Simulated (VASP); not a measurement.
A convergence study with VASP on Li2Se (antifluorite): one setting is varied, all else stays as given below, so the limit is that of these other settings. The cell's lengths are 1 % over those of the tabulated start and one atom is moved, so it is off equilibrium.

```yaml
crystal:
  lattice:
    - [0.00000, 3.03000, 3.03000]
    - [3.03000, 0.00000, 3.03000]
    - [3.03000, 3.03000, 0.00000]
  atoms:
    - { symbol: Li, position: [0.25000, 0.25000, 0.25000] }
    - { symbol: Li, position: [0.75000, 0.75000, 0.75000] }
    - { symbol: Se, position: [0.99000, 0.01000, 0.01000] }
```

Computed with PBE GGA, VASP's PBE PAW potentials (set 64) (plane waves; VASP). The tightest run used: 1000 eV cut-off, 7×7×7 Γ-centred mesh, Gaussian smearing of 0.050 eV, potentials Li_sv Se.

Gaps are read on the run's mesh, which can miss a band edge.

Question: The settings run are ENCUT = 250; ENCUT = 300; ENCUT = 350; ENCUT = 400; ENCUT = 450; ENCUT = 500; ENCUT = 550; ENCUT = 600; ENCUT = 650; ENCUT = 700; ENCUT = 750; ENCUT = 800; ENCUT = 850; ENCUT = 1000. From which on does the stress (every component) stay within 0.2 GPa of the tightest run?

Answer: From ENCUT = 500 on: it is off by 0.06 there and by no more than 0.2 in any finer run, while ENCUT = 450 is off by 0.54.
| setting | E (eV/atom) | pressure (GPa) | largest force (eV/Å) | gap on the mesh (eV) | plane waves | difference judged (GPa) |
|---|---|---|---|---|---|---|
| ENCUT = 250 | -4.8147 | -4.52 | 0.261 | 2.983 | 531 | 3.72 |
| ENCUT = 300 | -4.0638 | -4.89 | 0.229 | 3.027 | 668 | 4.09 |
| ENCUT = 350 | -3.7962 | -4.14 | 0.200 | 3.074 | 869 | 3.33 |
| ENCUT = 400 | -3.7275 | -2.56 | 0.182 | 3.102 | 1019 | 1.74 |
| ENCUT = 450 | -3.7114 | -1.36 | 0.178 | 3.114 | 1243 | 0.54 |
| ENCUT = 500 | -3.7083 | -0.88 | 0.177 | 3.117 | 1425 | 0.06 |
| ENCUT = 550 | -3.7078 | -0.81 | 0.177 | 3.117 | 1647 | 0.00 |
| ENCUT = 600 | -3.7078 | -0.86 | 0.176 | 3.117 | 1875 | 0.05 |
| ENCUT = 650 | -3.7076 | -0.90 | 0.176 | 3.118 | 2106 | 0.09 |
| ENCUT = 700 | -3.7075 | -0.90 | 0.176 | 3.118 | 2355 | 0.08 |
| ENCUT = 750 | -3.7072 | -0.87 | 0.176 | 3.119 | 2637 | 0.05 |
| ENCUT = 800 | -3.7072 | -0.84 | 0.176 | 3.119 | 2872 | 0.02 |
| ENCUT = 850 | -3.7072 | -0.82 | 0.176 | 3.119 | 3144 | 0.00 |
| ENCUT = 1000 | -3.7072 | -0.82 | 0.175 | 3.119 | 4015 | 0.00 |

Left out are rungs that failed or repeat a setting and relaxations that didn't move; long series are thinned to 24 rows.

The compound is Li2Se in the antifluorite structure. The cell was not relaxed at this level, it is distorted from the ideal structure.
